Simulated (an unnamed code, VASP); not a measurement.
**Cross-check of ZrSi26C27 (Zr_Si) between VASP and the unnamed code**

Aim: how closely do two programs agree when they are given the same cell, functional and k mesh? Of the first pair: The structure shown is the start of the unnamed-code relaxation below; VASP solves that cell, so the two are compared at the walk's first step.

Method: plane waves, with VASP 6.6.1 beside it; r2SCAN, in the unnamed code.

## Step 1: Set-up

The cell holds 54 atoms: 26 Si, 27 C and 1 Zr. Its edges and angles: a = 9.242 Å, b = 9.242 Å, c = 9.242 Å, α = 60.0°, β = 60.0°, γ = 60.0°. It derives from SiC (SiC (F-43m)). Nearest the centre at fractional (0.333, 0.667, 0.667): Zr54 at 0.05 Å, C41 at 1.85 Å, C43 at 1.87 Å, C35 at 1.89 Å, C44 at 1.93 Å, Si13 at 3.04 Å, Si7 at 3.06 Å, Si12 at 3.07 Å. The cell carries charge +1.

## Step 2: unnamed code: relaxation, r2SCAN

The unnamed code runs on its PAW soft_1 files.

The two programs are compared at the cell with which this relaxation starts, whose forces are those of its first step.

input.yaml

```yaml
crystal:
  lattice:
    - [0.0, 6.53488873, 6.53488873]
    - [6.53488873, 0.0, 6.53488873]
    - [6.53488873, 6.53488873, 0.0]
  atoms:
    - { symbol: Si, position: [0.0, 0.0, 0.0] }
    - { symbol: C, position: [0.08333333, 0.08333333, 0.08333333] }
    - { symbol: Si, position: [0.0, 0.0, 0.33333333] }
    - { symbol: C, position: [0.08333333, 0.08333333, 0.41666667] }
    - { symbol: Si, position: [0.0, 0.0, 0.66666667] }
    - { symbol: C, position: [0.08333333, 0.08333333, 0.75] }
    - { symbol: Si, position: [0.0, 0.33333333, 0.0] }
    - { symbol: C, position: [0.08333333, 0.41666667, 0.08333333] }
    - { symbol: Si, position: [0.0, 0.33333333, 0.33333333] }
    - { symbol: C, position: [0.08333333, 0.41666667, 0.41666667] }
    - { symbol: Si, position: [0.0, 0.33333333, 0.66666667] }
    - { symbol: C, position: [0.08333333, 0.41666667, 0.75] }
    - { symbol: Si, position: [0.0, 0.66666667, 0.0] }
    - { symbol: C, position: [0.08333333, 0.75, 0.08333333] }
    - { symbol: Si, position: [0.0, 0.66666667, 0.33333333] }
    - { symbol: C, position: [0.08333333, 0.75, 0.41666667] }
    - { symbol: Si, position: [0.0, 0.66666667, 0.66666667] }
    - { symbol: C, position: [0.08333333, 0.75, 0.75] }
    - { symbol: Si, position: [0.33333333, 0.0, 0.0] }
    - { symbol: C, position: [0.41666667, 0.08333333, 0.08333333] }
    - { symbol: Si, position: [0.33333333, 0.0, 0.33333333] }
    - { symbol: C, position: [0.41666667, 0.08333333, 0.41666667] }
    - { symbol: Si, position: [0.33333333, 0.0, 0.66666667] }
    - { symbol: C, position: [0.41666667, 0.08333333, 0.75] }
    - { symbol: Si, position: [0.33333333, 0.33333333, 0.0] }
    - { symbol: C, position: [0.41666667, 0.41666667, 0.08333333] }
    - { symbol: Si, position: [0.33333333, 0.33333333, 0.33333333] }
    - { symbol: C, position: [0.41666667, 0.41666667, 0.41666667] }
    - { symbol: Si, position: [0.33333333, 0.33333333, 0.66666667] }
    - { symbol: C, position: [0.41666667, 0.41666667, 0.75] }
    - { symbol: Si, position: [0.33333333, 0.66666667, 0.0] }
    - { symbol: C, position: [0.41666667, 0.75, 0.08333333] }
    - { symbol: Si, position: [0.33333333, 0.66666667, 0.33333333] }
    - { symbol: C, position: [0.41666667, 0.75, 0.41666667] }
    - { symbol: Zr, position: [0.33333333, 0.66666667, 0.66666667] }
    - { symbol: C, position: [0.41666667, 0.75, 0.75] }
    - { symbol: Si, position: [0.66666667, 0.0, 0.0] }
    - { symbol: C, position: [0.75, 0.08333333, 0.08333333] }
    - { symbol: Si, position: [0.66666667, 0.0, 0.33333333] }
    - { symbol: C, position: [0.75, 0.08333333, 0.41666667] }
    - { symbol: Si, position: [0.66666667, 0.0, 0.66666667] }
    - { symbol: C, position: [0.75, 0.08333333, 0.75] }
    - { symbol: Si, position: [0.66666667, 0.33333333, 0.0] }
    - { symbol: C, position: [0.75, 0.41666667, 0.08333333] }
    - { symbol: Si, position: [0.66666667, 0.33333333, 0.33333333] }
    - { symbol: C, position: [0.75, 0.41666667, 0.41666667] }
    - { symbol: Si, position: [0.66666667, 0.33333333, 0.66666667] }
    - { symbol: C, position: [0.75, 0.41666667, 0.75] }
    - { symbol: Si, position: [0.66666667, 0.66666667, 0.0] }
    - { symbol: C, position: [0.75, 0.75, 0.08333333] }
    - { symbol: Si, position: [0.66666667, 0.66666667, 0.33333333] }
    - { symbol: C, position: [0.75, 0.75, 0.41666667] }
    - { symbol: Si, position: [0.66666667, 0.66666667, 0.66666667] }
    - { symbol: C, position: [0.75, 0.75, 0.75] }
  host:
    repeats: [3, 3, 3]
    atoms:
      - { symbol: Si, position: [0.0, 0.0, 0.0] }
      - { symbol: C, position: [0.25, 0.25, 0.25] }
total_charge: 1
basis:
  ecutwfc: 500
  xc_grid: 2
hamiltonian:
  xc: r2scan
  pseudopotentials: { kind: paw, paw: { folder: soft_1 } }
kpoints:
  mp_grid: { grid: [2, 2, 2], shift: [0.5, 0.5, 0.5] }
magnetization:
  spin_polarized: true
  initial_magnetization: 1
  spin_locking: { lock_magnetization: hard }
scf:
  occupations: { method: fixed }
  max_iter: 100
output:
  forces: true
  charged_corrections:
    epsilon: 7.06
    static_epsilon: 10.43
    defect_position: [0.333333, 0.666667, 0.666667]
relax:
  f_tol: 0.02
  max_steps: 80
  random_displacement: { amplitude: 0.05, seed: 3152 }
checkpoint:
  write: "../qp1_M1.relax.run"
  compress: false
  write_wavefunctions: true
  write_every: 100000
```

On the command line:

```
$ dft run input.yaml --threads 4 --pin off --max-ram 7536MiB --backend cpu --events-out ev --progress --plain --runs-dir out
```

Numbers of over 12 decimals in the logs are rounded to 6 here.

Log:

```text
Warning: This run holds its total moment fixed (magnetization.spin_locking.lock_magnetization: hard) and mixes its density by anderson or broyden (scf.mixing.algorithm, typed or taken by auto). Slabs with a fixed moment have converged under broyden above another state at the same moment, at the default mixing steps and at smaller ones, and under scf.lower_state_search: standard, light or off a state that such a mixer [...]
Engine: dft, aarch64-unknown-linux-gnu
Pseudopotentials: kind: paw
Pseudopotential: Si, paw, valence charge 4, recommended cutoff 500 eV (meta_gga), soft_1/Si.paw
Pseudopotential: C, paw, valence charge 4, recommended cutoff 500 eV (meta_gga), soft_1/C.paw
Pseudopotential: Zr, paw, valence charge 12, recommended cutoff 500 eV (meta_gga), soft_1/Zr.paw
Functional definition: r2SCAN
  parameter k0 = 0.174
  parameter k1 = 0.065
  parameter a1 = 4.9479
  exchange = r2scan_x(k0 = k0, k1 = k1, a1 = a1)
  correlation = r2scan_c
Crystal: 54 atoms, lattice volume = 558.142 Å³
Basis set: ecut = 500 eV, 14163 PW (Γ), exchange–correlation on 144×144×144 points (8 copies of the dense FFT grid, shifted against one another)
Bands: 166, of which v1, the nominal top of the filled ones, is band 112 counted from 1 (111 counted from 0)
Symmetry: 1 space group operations
k-points: 4 of 8 (time reversal used)
Non-local potential: Si, projectors of the file, l = 0: 2, l = 1: 2, l = 2: 1
Non-local potential: C, projectors of the file, l = 0: 2, l = 1: 2, l = 2: 1
Non-local potential: Zr, projectors of the file, l = 0: 3, l = 1: 2, l = 2: 2, l = 3: 1
PAW form: soft (Blöchl's): semilocal exchange-correlation on the pseudo side does not see the compensation charge
PAW frozen core: Si, regenerated for the run's functional (the file was generated under x = pbe(κ = 0.804, μ = 0.219515), c = pbe(β = 0.066725))
PAW frozen core: C, regenerated for the run's functional (the file was generated under x = pbe(κ = 0.804, μ = 0.219515), c = pbe(β = 0.066725))
PAW frozen core: Zr, regenerated for the run's functional (the file was generated under x = pbe(κ = 0.804, μ = 0.219515), c = pbe(β = 0.066725))
PAW one-centre angular grid: Si, 302 points (default); XC on 160 Gauss nodes
PAW one-centre angular grid: C, 302 points (default); XC on 219 of its mesh's 2255 points in the sphere
PAW one-centre angular grid: Zr, 590 points (default); XC on 160 Gauss nodes
Initial density: superposition of atomic densities (chi_scale 0.1, normalization cell, long waves kept (reshape's long-wave potential 0.19 eV rms))
Starting moments: Σ|m| = 1 μB on 54 of 54 sites
Initial wavefunctions: pseudopotential atomic-orbital guess
Functional: x = r2scan, c = r2scan; τ floored in thin density (d = 2e-4 eV/Å³)
SCF iter   1: F=—  HF=-27669.755085 eV  |F-HF|=—  |Δ(HF+E_count)|=         —  Δρ=7.50e-2 (↑7.50e-2 ↓7.37e-2)  dr2=1.74e2  dr2_τ=3.97e0  dr2_m=2.28e-2  M=1.000 μB ∫|m|=1.004 μB  β_m=1.20  ethr=3.10e-3  ⟨swp⟩=4.5  Hψ=4574  notcnv=0  defer=412
preconditioner: auto → Resta (q_TF=auto, 2.341 Å⁻¹)  ε∞=4.0  [insulator: Δε(μ)=0.006 eV  Ē_g=13.335 eV  n_scr=112 (ndim 8)  ℏωp=23.0 eV  f_vac=0.000  ε∞_Penn≈4.0]
spin=Collinear: Resta preconditioning applied to the charge; magnetization (m = ρ↑ − ρ↓) channel mixes plain (no charge-response kernel on spin).
SCF iter   2: F=—  HF=-27635.810155 eV  |F-HF|=—  |Δ(HF+E_count)|=    3.39e1  Δρ=4.40e-2 (↑4.40e-2 ↓4.37e-2)  dr2=5.96e1  dr2_τ=2.03e-1  dr2_m=1.34e-3  M=1.000 μB ∫|m|=1.124 μB  β_m=1.20  ethr=3.10e-3  ⟨swp⟩=3.0  Hψ=2359  notcnv=0  defer=398  κ⁻¹=1.0e0(r=1)
SCF iter   3: F=—  HF=-27623.800701 eV  |F-HF|=—  |Δ(HF+E_count)|=    1.20e1  Δρ=1.64e-2 (↑1.57e-2 ↓1.64e-2)  dr2=3.98e0  dr2_τ=2.71e-2  dr2_m=2.49e-2  M=1.000 μB ∫|m|=1.253 μB  β_m=1.20  ethr=3.10e-3  ⟨swp⟩=3.4  Hψ=3118  notcnv=0  defer=411  κ⁻¹=6.1e-2(r=2)
SCF iter   4: F=—  HF=-27624.217649 eV  |F-HF|=—  |Δ(HF+E_count)|=   4.17e-1  Δρ=1.15e-2 (↑1.13e-2 ↓1.15e-2)  dr2=1.89e0  dr2_τ=9.12e-3  dr2_m=1.80e-3  M=1.000 μB ∫|m|=1.181 μB  β_m=1.20  ethr=1.79e-3  ⟨swp⟩=2.4  Hψ=1534  notcnv=0  defer=412  κ⁻¹=3.4e-3(r=3)
SCF iter   5: F=—  HF=-27624.525020 eV  |F-HF|=—  |Δ(HF+E_count)|=   3.07e-1  Δρ=5.12e-3 (↑2.45e-3 ↓5.12e-3)  dr2=5.60e-1  dr2_τ=7.01e-3  dr2_m=2.86e-2  M=1.000 μB ∫|m|=1.164 μB  β_m=1.20  ethr=8.45e-4  ⟨swp⟩=3.0  Hψ=1541  notcnv=0  defer=419  κ⁻¹=7.5e-4(r=4)
[...]
k-point 2 ↑: bands = [... 108 lower, 9.1649, 9.2534, 9.3592, 9.4950, 11.8485, 12.8186, 12.9354, 13.1382, ... 50 higher]
  k-point 3 ↓: bands = [... 108 lower, 9.2933, 9.3337, 9.5393, 9.6831, 11.8696, 12.8456, 12.9709, 13.1679, ... 50 higher]
--- Relaxed structure (10 steps of the walk, 9 accepted, 0 SCFs on fresh bases) ---
  F+E_penalty+E_count = -27629.19529478 eV   max|allowed force component| = 7.015e-4 eV/Å
  atoms:
    - { symbol: Si, position: [0.000774833, 0.000596074, -0.000372265] }
    - { symbol: C, position: [0.083996, 0.083688, 0.083074] }
    - { symbol: Si, position: [0.000950632, 0.000794288, 0.332858] }
    - { symbol: C, position: [0.084226, 0.083937, 0.416398] }
    - { symbol: Si, position: [-0.00289344, 0.00537219, 0.666103] }
    - { symbol: C, position: [0.084028, 0.084009, 0.749669] }
    - { symbol: Si, position: [0.00102927, 0.333728, -0.000146981] }
    - { symbol: C, position: [0.084380, 0.417172, 0.082990] }
    - { symbol: Si, position: [0.00141788, 0.334073, 0.333140] }
    - { symbol: C, position: [0.084510, 0.417211, 0.416415] }
    - { symbol: Si, position: [0.00133083, 0.334004, 0.666025] }
    - { symbol: C, position: [0.084504, 0.417337, 0.749890] }
    - { symbol: Si, position: [-0.00319324, 0.667200, 0.00445015] }
    - { symbol: C, position: [0.084008, 0.750417, 0.083201] }
    - { symbol: Si, position: [0.00120906, 0.667042, 0.333063] }
    - { symbol: C, position: [0.084353, 0.750594, 0.416692] }
    - { symbol: Si, position: [-0.00450814, 0.667591, 0.666492] }
    - { symbol: C, position: [0.051589, 0.761938, 0.760835] }
    - { symbol: Si, position: [0.334174, -0.00013403, -0.000701135] }
    - { symbol: C, position: [0.417420, 0.082726, 0.082680] }
    - { symbol: Si, position: [0.334389, 0.00435814, 0.329592] }
    - { symbol: C, position: [0.417580, 0.083870, 0.416167] }
    - { symbol: Si, position: [0.334328, 0.00174469, 0.666103] }
    - { symbol: C, position: [0.417330, 0.081804, 0.749837] }
    - { symbol: Si, position: [0.334546, 0.329704, 0.00415051] }
    - { symbol: C, position: [0.417661, 0.416777, 0.083171] }
    - { symbol: Si, position: [0.334447, 0.333841, 0.333022] }
    - { symbol: C, position: [0.417850, 0.417130, 0.416636] }
    - { symbol: Si, position: [0.334968, 0.328389, 0.666432] }
    - { symbol: C, position: [0.428924, 0.385347, 0.760400] }
    - { symbol: Si, position: [0.334373, 0.667020, 0.000999029] }
    - { symbol: C, position: [0.417176, 0.750069, 0.081848] }
    - { symbol: Si, position: [0.334792, 0.667356, 0.328084] }
    - { symbol: C, position: [0.427901, 0.760482, 0.386919] }
    - { symbol: Zr, position: [0.330150, 0.663714, 0.664871] }
    - { symbol: C, position: [0.423854, 0.756598, 0.755951] }
    - { symbol: Si, position: [0.667496, 0.00033055, -0.000131848] }
    - { symbol: C, position: [0.750688, 0.083491, 0.082923] }
    - { symbol: Si, position: [0.667831, 0.000444102, 0.332696] }
    - { symbol: C, position: [0.750838, 0.083626, 0.416324] }
    - { symbol: Si, position: [0.667260, 4.7483471126430477e-5, 0.665961] }
    - { symbol: C, position: [0.749876, 0.082895, 0.750021] }
    - { symbol: Si, position: [0.667937, 0.333473, -0.000416459] }
    - { symbol: C, position: [0.750882, 0.416831, 0.083057] }
    - { symbol: Si, position: [0.668163, 0.333616, 0.332827] }
    - { symbol: C, position: [0.751284, 0.416952, 0.416336] }
    - { symbol: Si, position: [0.672415, 0.330098, 0.666048] }
    - { symbol: C, position: [0.751282, 0.416795, 0.749636] }
    - { symbol: Si, position: [0.667132, 0.666833, -0.000643344] }
    - { symbol: C, position: [0.749748, 0.750337, 0.082733] }
    - { symbol: Si, position: [0.671699, 0.666982, 0.329693] }
    - { symbol: C, position: [0.751173, 0.750303, 0.416168] }
    - { symbol: Si, position: [0.669052, 0.666942, 0.666072] }
    - { symbol: C, position: [0.748722, 0.750288, 0.749904] }
```

Elapsed: 10 min, on 4 threads of Arm Neoverse V1, shared host; peak memory 3.3 GiB.

In the SCF lines HF is the Harris–Foulkes energy and dr2 the Hartree energy of the density residual, in eV; the loop may stop once dr2 is under the threshold and the program's other checks hold. Hψ counts applications of the Hamiltonian.

## Step 3: VASP: single point, r2SCAN, start cell, pair 1

The same cell, functional and mesh now go to VASP, with its own data sets.

Lines of VASP's logs that name or quote its potential files are left out.

INCAR

```
SYSTEM = ZrSi26C27
PREC = Accurate
ENCUT = 580
EDIFF = 1E-06
NELM = 200
ISMEAR = 0
SIGMA = 0.01
LREAL = Auto
ALGO = Normal
METAGGA = R2SCAN
LASPH = .TRUE.
NELECT = 223
NBANDS = 152
ISPIN = 2
MAGMOM = 0 0 0 0 -0 -0 0 -0 0 0 0 0 0 -0 0 0 0 -0 0 -0 0 0 0 0 0 0 0.02 0.01 0.01 0.01 0.01 0.01 0.01 0.01 0.08 0.04 0.01 0.02 0.01 0.01 0.08 0.02 0.06 0.01 0.01 0.01 0.05 0.02 0.01 0.01 0.04 0.01 0.03 0.05
LMAXMIX = 4
LORBIT = 11
LWAVE = .FALSE.
LCHARG = .FALSE.
ISIF = 2
ISYM = 0
NUPDOWN = 1
GGA_COMPAT = .FALSE.
LMIXTAU = .TRUE.
KPAR = 4
```

POSCAR

```
ZrSi26C27
1.0
    0.0000000000      6.5348887282      6.5348887282
    6.5348887282      0.0000000000      6.5348887282
    6.5348887282      6.5348887282      0.0000000000
Si C Zr
26 27 1
Direct
    0.0056798213      0.9949315128      0.0001446084
    0.9957542506      0.0060802106      0.3314510147
    0.9976178630      0.0057315437      0.6623079872
    0.0016720254      0.3366168257      0.9934795370
    0.0009736203      0.3364976194      0.3356813851
    0.9996488846      0.3346555069      0.6714820531
    0.0046523363      0.6673214620      0.0006920546
    0.9951766585      0.6677099154      0.3389006442
    0.9998289183      0.6644914980      0.6627886380
    0.3382619187      0.9949212601      0.9980201652
    0.3285487465      0.0050404072      0.3354648551
    0.3396744906      0.9972787601      0.6633779365
    0.3369538628      0.3371633538      0.9950481177
    0.3310301965      0.3389529022      0.3288327605
    0.3284176042      0.3343525178      0.6650270082
    0.3385072175      0.6641735124      0.0019734077
    0.3326623590      0.6623392807      0.3321668647
    0.6661936692      0.0047524145      0.9942149742
    0.6683883508      0.0028792380      0.3353167271
    0.6705428634      0.0032430545      0.6611505076
    0.6648511062      0.3380951217      0.0022838950
    0.6691927257      0.3272465820      0.3372081900
    0.6693846953      0.3375335972      0.6610189828
    0.6638393828      0.6663557225      0.9967980327
    0.6670259711      0.6702249544      0.3357378513
    0.6676644671      0.6681694489      0.6705232763
    0.0784047015      0.0826632285      0.0831221498
    0.0798484904      0.0794870459      0.4218700753
    0.0840008182      0.0781352248      0.7490395328
    0.0863635975      0.4101773743      0.0842673109
    0.0823547305      0.4219854560      0.4176490394
    0.0801390845      0.4149216785      0.7484017255
    0.0897605949      0.7463400989      0.0818873163
    0.0887020459      0.7445511626      0.4165920972
    0.0836085391      0.7561029278      0.7461478998
    0.4229740727      0.0815462240      0.0794380014
    0.4147619206      0.0881184093      0.4114936171
    0.4217647178      0.0783694293      0.7479453290
    0.4102639863      0.4193046912      0.0865388109
    0.4140498197      0.4218369455      0.4120958462
    0.4163418251      0.4214240846      0.7441795419
    0.4182859286      0.7490885007      0.0882157331
    0.4116997415      0.7550146919      0.4187312308
    0.4204845123      0.7480787666      0.7534378479
    0.7434857275      0.0863291669      0.0857784307
    0.7549930389      0.0827367569      0.4179028310
    0.7519471569      0.0829529044      0.7440504655
    0.7536253798      0.4103243546      0.0838306546
    0.7537653210      0.4201281176      0.4148236661
    0.7486811487      0.4120279797      0.7500175143
    0.7539220184      0.7454583701      0.0869853373
    0.7523666744      0.7433784571      0.4189411043
    0.7544566105      0.7502270052      0.7513771396
    0.3338580182      0.6603192770      0.6702937391
```

KPOINTS

```
Points of the shifted mesh
8
Reciprocal
 0.2500000000  0.2500000000  0.2500000000 1
 0.2500000000  0.2500000000  0.7500000000 1
 0.2500000000  0.7500000000  0.2500000000 1
 0.2500000000  0.7500000000  0.7500000000 1
 0.7500000000  0.2500000000  0.2500000000 1
 0.7500000000  0.2500000000  0.7500000000 1
 0.7500000000  0.7500000000  0.2500000000 1
 0.7500000000  0.7500000000  0.7500000000 1
```

PAW data sets: Si, C and Zr_sv (PBE family, release 64).

On the command line:

```
$ mpirun -np 8 vasp_std
```

Log:

```text
[banner, memory and clock lines left out]
running    8 mpi-ranks, on    1 nodes
[...]
|                                                                             |
|           W    W    AA    RRRRR   N    N  II  N    N   GGGG   !!!           |
|           W    W   A  A   R    R  NN   N  II  NN   N  G    G  !!!           |
|           W    W  A    A  R    R  N N  N  II  N N  N  G       !!!           |
|           W WW W  AAAAAA  RRRRR   N  N N  II  N  N N  G  GGG   !            |
|           WW  WW  A    A  R   R   N   NN  II  N   NN  G    G                |
|           W    W  A    A  R    R  N    N  II  N    N   GGGG   !!!           |
|                                                                             |
|     For optimal performance we recommend to set                             |
|       NCORE = 2 up to number-of-cores-per-socket                            |
|     NCORE specifies how many cores store one orbital (NPAR=cpu/NCORE).      |
|     This setting can greatly improve the performance of VASP for DFT.       |
[...]
DAV:   5    -0.624398858765E+03   -0.99670E-01   -0.99637E-01  6088   0.195E+00BRMIX: very serious problems
 the old and the new charge density differ
 old charge density:   224.00000 new  223.00000
BRMIX: very serious problems
 the old and the new charge density differ
 old charge density:   224.00000 new  223.00000
BRMIX: very serious problems
 the old and the new charge density differ
 old charge density:   224.00000 new  223.00000
BRMIX: very serious problems
 the old and the new charge density differ
 old charge density:   224.00000 new  223.00000
    0.697E+01
DAV:   6    -0.557074869755E+03    0.67324E+02   -0.15318E+02  5520   0.245E+01    0.330E+01
DAV:   7    -0.526495222812E+03    0.30580E+02   -0.13855E+01  5768   0.939E+00    0.110E+01
DAV:   8    -0.534591567826E+03   -0.80963E+01   -0.14342E+01  5664   0.927E+00    0.711E+00
DAV:   9    -0.534780466623E+03   -0.18890E+00   -0.22495E+00  5624   0.477E+00    0.445E+00
[...]
DAV:  18    -0.536846074476E+03   -0.11662E-04   -0.16893E-05  5800   0.115E-02    0.115E-02
DAV:  19    -0.536846080495E+03   -0.60187E-05   -0.53392E-06  5624   0.739E-03    0.704E-03
DAV:  20    -0.536846081122E+03   -0.62722E-06   -0.29379E-06  4416   0.543E-03
   1 F= -.53684608E+03 E0= -.53684577E+03  d E =-.615042E-03  mag=     1.0000
```

From OUTCAR (step 3):

```text
  FREE ENERGIE OF THE ION-ELECTRON SYSTEM (eV)
  ---------------------------------------------------
  free  energy   TOTEN  =      -536.8460811221 eV

  energy  without entropy=     -536.8454660806  energy(sigma->0) =     -536.84577360

 magnetization (x)
# of ion       s       p       d       tot
------------------------------------------
    1       -0.001   0.002   0.000   0.001
    2       -0.001  -0.001   0.000  -0.001
    3       -0.001  -0.001   0.000  -0.002
    4       -0.001   0.000   0.000  -0.001
    5       -0.001  -0.000   0.000  -0.001
    6       -0.001   0.000   0.000  -0.001
    7       -0.002   0.003   0.000   0.001
    8       -0.001  -0.000   0.000  -0.001
    9       -0.001   0.001   0.000   0.001
   10       -0.001   0.000   0.000  -0.000
   11       -0.001  -0.000   0.000  -0.001
   12       -0.000   0.002   0.000   0.002
   13       -0.001   0.001   0.000  -0.000
[...]
--------------------------------------------------
tot          0.020   0.574   0.056   0.650
```

The run ends at a pressure of 3.25 GPa, with forces up to 11 eV/Å.

(Part 1 of 2 ends here.)

[Lines on the potential files, build, host, timing and source positions are cut from VASP's logs without a mark.]

[Logs are printed without paths, hosts, clocks, repeated set-up lines and the standing remarks that a program may print on its own settings, such as how far it seeks lower states.]

[Hosts, paths, dates, database ids (printed as entryN), source tags and the programs' standing remarks are cut or masked in the printed files.]

[VASP runs that did not converge can be left out without a line of their own.]
